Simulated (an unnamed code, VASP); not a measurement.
# Cross-check of ZrAs2S2 (1T-ZrS2 under arsenene, AC) between VASP and the unnamed code, part 2 of 2

Wanted: the spread between two codes on one cell, functional and k mesh. Of the first pair: The structure shown is the start of the unnamed-code relaxation below; VASP solves that cell, so the two are compared at the walk's first step.

VASP 6.6.1 and the unnamed code.

So far: Starting point; the unnamed code: relaxation, PBEsol with D3(BJ).

### 3. VASP: single point, PBEsol with D3(BJ), start cell, pair 1

Level of this step: PBEsol with D3(BJ); plane waves and PAW (S, Zr_sv, As) (VASP).

The same cell, functional, mesh and smearing now go to VASP, with its own data sets.

Lines of VASP's logs that name or quote its potential files are left out.

File INCAR:

```
SYSTEM = ZrAs2S2
PREC = Accurate
ENCUT = 400
EDIFF = 1E-06
NELM = 120
ISMEAR = -1
SIGMA = 0.05
LREAL = .FALSE.
ALGO = Normal
GGA = PS
IVDW = 12
NBANDS = 23
LASPH = .TRUE.
LORBIT = 11
LWAVE = .FALSE.
LCHARG = .FALSE.
ISIF = 2
LDIPOL = .TRUE.
IDIPOL = 3
DIPOL = 0.5 0.5 0.498
LVHAR = .TRUE.
GGA_COMPAT = .FALSE.
EFERMI = MIDGAP
NELMDL = -8
KPAR = 2
```

File POSCAR:

```
ZrAs2S2
1.0
    3.6450000000      0.0000000000      0.0000000000
   -1.8225000000      3.1566630000      0.0000000000
    0.0000000000      0.0000000000     46.1508040000
S Zr As
2 1 2
Direct
    0.6666666667      0.3333333333      0.4181942312
    0.3333333333      0.6666666667      0.4864661513
    0.0000000000      0.0000000000      0.4523301913
    0.3333333333      0.6666666667      0.5514704359
    0.0000000000      0.0000000000      0.5818057688
```

File KPOINTS:

```
Automatic mesh
0
Gamma
12 12 1
0 0 0
```

PAW data sets: S, Zr_sv and As (PBE family, release 64).

Launch:

```sh
mpirun -np 2 vasp_std
```

Numbers of over 12 decimals in the logs are rounded to 6 here.

The log of the run:

```text
[banner, memory and clock lines left out]
running    2 mpi-ranks, on    1 nodes
 distrk:  each k-point on    1 cores,    2 groups
 distr:  one band on    1 cores,    1 groups

 POSCAR found type information on POSCAR S ZrAs
 POSCAR found :  3 types and       5 ions
|                                                                             |
|               ----> ADVICE to this user running VASP <----                  |
|                                                                             |
|     You enforced a specific xc type in the INCAR file but a different       |
|     [... a line on the potential file left out ...]
|     I HOPE YOU KNOW WHAT YOU ARE DOING!                                     |
|                                                                             |

 LDA part: xc-table for (Slater+PW92), standard interpolation
 POSCAR, INCAR and KPOINTS ok, starting setup
 FFT: planning ... GRIDC
 FFT: planning ... GRID_SOFT
 FFT: planning ... GRID
 WAVECAR not read
 entering main loop
       N       E                     dE             d eps       ncg     rms          rms(c)
DAV:   1     0.220584715739E+03    0.22058E+03   -0.11626E+04  1154   0.860E+02
DAV:   2    -0.173447462719E+01   -0.22232E+03   -0.21597E+03  1298   0.202E+02
DAV:   3    -0.329595214382E+02   -0.31225E+02   -0.30913E+02  1371   0.731E+01
DAV:   4    -0.343728230838E+02   -0.14133E+01   -0.14089E+01  1376   0.151E+01
DAV:   5    -0.344026355893E+02   -0.29813E-01   -0.29805E-01  1279   0.177E+00
DAV:   6    -0.344032772039E+02   -0.64161E-03   -0.64158E-03  1288   0.309E-01
DAV:   7    -0.344032914964E+02   -0.14293E-04   -0.14293E-04  1359   0.420E-02
DAV:   8    -0.344032920306E+02   -0.53419E-06   -0.53424E-06  1184   0.824E-03    0.149E+01
DAV:   9    -0.324212307879E+02    0.19821E+01   -0.73598E+00  1063   0.126E+01    0.762E+00
DAV:  10    -0.323980688282E+02    0.23162E-01   -0.29624E+00  1334   0.810E+00    0.274E+00
DAV:  11    -0.322984988790E+02    0.99570E-01   -0.13762E+00  1278   0.673E+00    0.147E+00
DAV:  12    -0.322684979855E+02    0.30001E-01   -0.37415E-01  1203   0.308E+00    0.590E-01
DAV:  13    -0.322681223561E+02    0.37563E-03   -0.69193E-02  1105   0.154E+00    0.416E-01
DAV:  14    -0.322668199644E+02    0.13024E-02   -0.16637E-02  1078   0.646E-01    0.207E-01
[...]
DAV:  23    -0.322672102188E+02   -0.11004E-04   -0.21602E-06   838   0.687E-03    0.231E-03
DAV:  24    -0.322672231237E+02   -0.12905E-04   -0.71008E-07   830   0.361E-03    0.997E-04
DAV:  25    -0.322672356983E+02   -0.12575E-04   -0.34315E-07   712   0.213E-03    0.719E-04
DAV:  26    -0.322672413777E+02   -0.56794E-05   -0.90628E-08   591   0.126E-03    0.472E-04
DAV:  27    -0.322672459079E+02   -0.45302E-05   -0.86405E-08   598   0.918E-04    0.402E-04
DAV:  28    -0.322672476844E+02   -0.17765E-05   -0.36851E-08   563   0.665E-04    0.376E-04
DAV:  29    -0.322672488819E+02   -0.11976E-05   -0.19852E-08   507   0.541E-04    0.166E-04
DAV:  30    -0.322672495129E+02   -0.63094E-06   -0.12283E-08   507   0.336E-04
   1 F= -.33457340E+02 E0= -.33455565E+02  d E =-.355023E-02
```

From OUTCAR (step 3):

```text
ion  position               nearest neighbor table
   1  0.667  0.333  0.418-   3 2.63   3 2.63   3 2.63
   2  0.333  0.667  0.486-   3 2.63   3 2.63   3 2.63
   3  0.000  0.000  0.452-   2 2.63   2 2.63   1 2.63   1 2.63   2 2.63   1 2.63
   4  0.333  0.667  0.551-   5 2.53   5 2.53   5 2.53
   5  0.000  0.000  0.582-   4 2.53   4 2.53   4 2.53

  LATTYP: Found a hexagonal cell.
 ALAT       =     3.6450000000
 C/A-ratio  =    12.6614002743

 Subroutine GETGRP returns: Found  6 space group operations
 (whereof  6 operations were pure point group operations)

The static configuration has the point symmetry C_3v.

 Found     19 irreducible k-points:

   k-points           NKPTS =     19   k-points in BZ     NKDIM =     19   number of bands    NBANDS=     23

   dimension x,y,z NGX =    24 NGY =   24 NGZ =  320
   dimension x,y,z NGXF=    48 NGYF=   48 NGZF=  640

   ENCUT  =  400.0 eV  29.40 Ry    5.42 a.u.   5.94  5.94 75.26*2*pi/ulx,y,z

   NELECT =      34.0000    total number of electrons

 k-points in reciprocal lattice and weights: Automatic mesh
   0.00000000  0.00000000  0.00000000       0.007
   0.08333333  0.00000000  0.00000000       0.042
   0.16666667  0.00000000  0.00000000       0.042
   0.25000000 -0.00000000  0.00000000       0.042
   0.33333333  0.00000000  0.00000000       0.042
   0.41666667 -0.00000000  0.00000000       0.042
   0.50000000 -0.00000000  0.00000000       0.021
   0.08333333  0.08333333  0.00000000       0.042
   0.16666667  0.08333333  0.00000000       0.083
[...]
0.33333333  0.25000000  0.00000000       0.083
   0.33333333  0.33333333  0.00000000       0.014

 dipolmoment           0.000000      0.000000     -0.052401 electrons x Angstroem

 average (electrostatic) potential at core
       1 -94.1912       2 -94.4524       3 -87.5718       4 -57.6596       5 -57.6081

 E-fermi :  -3.2117

 k-point     1 :       0.0000    0.0000    0.0000
  band No.  band energies     occupation
    ...
     13      -3.8933      2.00000
     14      -3.8933      2.00000
     15      -3.6654      1.99977
     16      -3.6654      1.99977
     17      -3.5006      1.99382
     18      -2.2053      0.00000
     19      -2.2053      0.00000
     20      -1.9639      0.00000
     21      -1.4143      0.00000
     22      -0.2923      0.00000
    ...

 k-point     2 :       0.0833    0.0000    0.0000
  band No.  band energies     occupation
    ...
     13      -4.5888      2.00000
     14      -4.3055      2.00000
     15      -4.0792      2.00000
     16      -3.8639      2.00000
     17      -3.4267      1.97320
     18      -2.1857      0.00000
     19      -1.9863      0.00000
     20      -1.6078      0.00000
     21      -1.0514      0.00000
     22      -0.3809      0.00000
    ...

 k-point     3 :       0.1667    0.0000    0.0000
  band No.  band energies     occupation
    ...
     13      -5.2691      2.00000
     14      -4.9310      2.00000
     15      -4.4400      2.00000
     16      -4.2809      2.00000
     17      -3.3905      1.94553
     18      -2.3390      0.00000
     19      -1.5577      0.00000
     20      -1.5307      0.00000
     21      -1.1631      0.00000
     22       0.2186      0.00000
    ...

 Edisp (eV)   -1.19009

  Total      -4.68799    -4.68799    -4.32323    -0.00000     0.00000    -0.00000
  in kB     -14.14464   -14.14465   -13.04410    -0.00000     0.00000    -0.00000
  external pressure =      -13.78 kB  Pullay stress =        0.00 kB

  energy-cutoff  :      400.00
  volume of cell :      531.01
      direct lattice vectors                 reciprocal lattice vectors
     3.645000000  0.000000000  0.000000000     0.274348422  0.158395115  0.000000000
    -1.822500000  3.156663000  0.000000000     0.000000000  0.316790231  0.000000000
     0.000000000  0.000000000 46.150804000     0.000000000  0.000000000  0.021668095

 POSITION                                       TOTAL-FORCE (eV/Angst)
 -----------------------------------------------------------------------------------
      1.82250      1.05222     19.30000        -0.000000      0.000000      1.391291
     -0.00000      2.10444     22.45080         0.000000      0.000000     -1.544272
      0.00000      0.00000     20.87540        -0.000000      0.000000     -0.030671
     -0.00000      2.10444     25.45080         0.000000     -0.000000      0.535289
      0.00000      0.00000     26.85080         0.000000      0.000000     -0.351637
 -----------------------------------------------------------------------------------
    total drift:                                0.000000      0.000000      0.000197

  FREE ENERGIE OF THE ION-ELECTRON SYSTEM (eV)
  ---------------------------------------------------
  free  energy   TOTEN  =       -33.4573398393 eV

  energy  without entropy=      -33.4537896058  energy(sigma->0) =      -33.45556472

 vacuum level on the upper side and lower side of the slab         1.787         2.611

 total charge
# of ion       s       p       d       tot
------------------------------------------
    1        1.343   2.343   0.000   3.686
    2        1.344   2.350   0.000   3.694
    3        2.165   6.006   1.410   9.582
    4        1.314   1.336   0.041   2.691
    5        1.299   1.354   0.039   2.693
--------------------------------------------------
tot          7.465  13.390   1.490  22.346

[... 3 further parts left out ...]
```

The gap is read on the k-mesh alone, so it is an upper bound where the band edges lie off the mesh. The PAW data sets were made with PBE, which is usual practice but a small mismatch for other functionals.

### 4. Differences

Known differences besides the potentials themselves: the unnamed code cuts the interaction across the vacuum, VASP repeats the sheet with a dipole correction (LDIPOL); the data sets hold 54 valence electrons in the unnamed code (on its default PAW (the set named soft_2) files) and 34 in VASP; the cutoff is 420 eV in the unnamed code and 400 eV in VASP; the unnamed code makes its cores anew for this functional, VASP keeps those of its PBE data sets. Total energies have different zeros and are not compared.

Forces (eV/Å; atoms numbered as in POSCAR):

```
atom       unnamed x, y, z          VASP x, y, z
  S1   0.000, 0.000, 1.408   0.000, 0.000, 1.391
  S2  0.000, 0.000, -1.558  0.000, 0.000, -1.544
 Zr3  0.000, 0.000, -0.030  0.000, 0.000, -0.031
 As4   0.000, 0.000, 0.620   0.000, 0.000, 0.535
 As5  0.000, 0.000, -0.440  0.000, 0.000, -0.352
```

The forces differ by 32 meV/Å r.m.s., which is 5.7 % of the r.m.s. force of 0.562 eV/Å (both taken over all components). Where the cell holds vacuum, a pressure given here is an average over it and none of the material.

### 5. The unnamed code: relaxation, PBEsol with D3(BJ)

This run makes the geometry at which the two programs are then compared.

The structure compared here is the end of the unnamed-code relaxation.

This is the run of step 2 again, met here at its other cell.

### 6. VASP: single point, PBEsol with D3(BJ), relaxed cell, pair 2

The same cell, functional, mesh and smearing now go to VASP, with its own data sets.

INCAR is that of step 3.

File POSCAR:

```
ZrAs2S2
1.0
    3.5627843031      0.0000000000      0.0000000000
   -1.7813921516      3.0854617147      0.0000000000
    0.0000000000      0.0000000000     46.1508041289
S Zr As
2 1 2
Direct
    0.6666666667      0.3333333333      0.4190049524
    0.3333333333      0.6666666667      0.4830356319
    0.0000000000      0.0000000000      0.4510664553
    0.3333333333      0.6666666667      0.5536003968
    0.0000000000      0.0000000000      0.5835593451
```

KPOINTS is that of step 3.

Launch:

```sh
mpirun -np 2 vasp_std
```

The log of the run:

```text
[banner, memory and clock lines left out]
running    2 mpi-ranks, on    1 nodes
[...]
[... a notice as in an earlier step ...]

 LDA part: xc-table for (Slater+PW92), standard interpolation
 POSCAR, INCAR and KPOINTS ok, starting setup
[...]
entering main loop
       N       E                     dE             d eps       ncg     rms          rms(c)
DAV:   1     0.227976071929E+03    0.22798E+03   -0.11662E+04  1130   0.864E+02
DAV:   2    -0.226769526137E+01   -0.23024E+03   -0.22329E+03  1313   0.205E+02
DAV:   3    -0.330606019477E+02   -0.30793E+02   -0.30587E+02  1363   0.743E+01
DAV:   4    -0.343879788349E+02   -0.13274E+01   -0.13232E+01  1391   0.147E+01
[...]
DAV:  28    -0.325004958783E+02   -0.15138E-05   -0.28483E-08   591   0.433E-04    0.217E-04
DAV:  29    -0.325004969872E+02   -0.11089E-05   -0.22741E-08   591   0.361E-04    0.880E-05
DAV:  30    -0.325004974317E+02   -0.44449E-06   -0.77382E-09   542   0.222E-04
   1 F= -.33729016E+02 E0= -.33728706E+02  d E =-.621125E-03
```

From OUTCAR (step 6):

```text
 Edisp (eV)   -1.22852

  Total       0.12485     0.12485     0.17988    -0.00000     0.00000    -0.00000
  in kB       0.39429     0.39429     0.56807    -0.00000     0.00000    -0.00000
  external pressure =        0.45 kB  Pullay stress =        0.00 kB

 POSITION                                       TOTAL-FORCE (eV/Angst)
 -----------------------------------------------------------------------------------
      1.78139      1.02849     19.33742        -0.000000     -0.000000     -0.022056
     -0.00000      2.05697     22.29248         0.000000      0.000000      0.019707
      0.00000      0.00000     20.81708        -0.000000      0.000000      0.000098
     -0.00000      2.05697     25.54910         0.000000     -0.000000     -0.112117
      0.00000      0.00000     26.93173         0.000000      0.000000      0.114368
 -----------------------------------------------------------------------------------
    total drift:                                0.000000     -0.000000      0.000390

  FREE ENERGIE OF THE ION-ELECTRON SYSTEM (eV)
  ---------------------------------------------------
  free  energy   TOTEN  =       -33.7290163034 eV

  energy  without entropy=      -33.7283951780  energy(sigma->0) =      -33.72870574

[... 1 part as in an earlier step ...]

[... 2 further parts left out ...]
[key lines of the parts left out:]
E-fermi :  -3.1497
```

### 7. Side by side

What differs besides the data sets and the points named for the pairs above, as far as they apply: the data sets hold 54 valence electrons in the unnamed code (on its default PAW (the set named soft_2) files) and 34 in VASP. Total energies have different zeros and are not compared.

Both answers:

```
              quantity  unnamed  VASP  difference
gap on the k mesh (eV)   0.459  0.484      -0.025
```

Forces (eV/Å; atoms numbered as in POSCAR):

```
atom       unnamed x, y, z          VASP x, y, z
  S1  0.000, 0.000, -0.001  0.000, 0.000, -0.022
  S2   0.000, 0.000, 0.001   0.000, 0.000, 0.020
 Zr3   0.000, 0.000, 0.000   0.000, 0.000, 0.000
 As4  0.000, 0.000, -0.002  0.000, 0.000, -0.112
 As5   0.000, 0.000, 0.001   0.000, 0.000, 0.114
```

The forces differ by 41 meV/Å r.m.s., where the r.m.s. force is 0.001 eV/Å in the unnamed code and 0.042 eV/Å in VASP: the atoms lie near their places of rest in the unnamed code, so a percentage would say little (all taken over all components). A gap on the mesh is an upper bound, since the band edges may lie between its points. Where the cell holds vacuum, a pressure given here is an average over it and none of the material.

### 8. Results

| Quantity | Value |
| --- | --- |
| r.m.s. force difference (single point, PBEsol with D3(BJ), start cell, pair 1) | 5.7 % of the r.m.s. force |
| r.m.s. force difference (single point, PBEsol with D3(BJ), relaxed cell, pair 2) | 41 meV/Å |

What this shows: The r.m.s. force difference is 41 meV/Å (single point, PBEsol with D3(BJ), relaxed cell, pair 2), beyond the 12 meV/Å picked in this series as the mark of a large difference. The data sets hold unlike numbers of valence electrons (54 in the unnamed code and 34 in VASP), so part of the differences may come from the potentials. What causes the difference of the single point, PBEsol with D3(BJ), start cell, pair 1 pair stays open here. What causes the difference of the single point, PBEsol with D3(BJ), relaxed cell, pair 2 pair stays open here. Such differences can come from data sets, numerical settings and the points named under the comparisons, not from the functional's error against experiment.

[Lines on the potential files, build, host, timing and source positions are cut from VASP's logs without a mark.]

[Logs are printed without paths, hosts, clocks, repeated set-up lines and the standing remarks that a program may print on its own settings, such as how far it seeks lower states.]

[Hosts, paths, dates, database ids (printed as entryN), source tags and the programs' standing remarks are cut or masked in the printed files.]

[VASP runs that did not converge can be left out without a line of their own.]
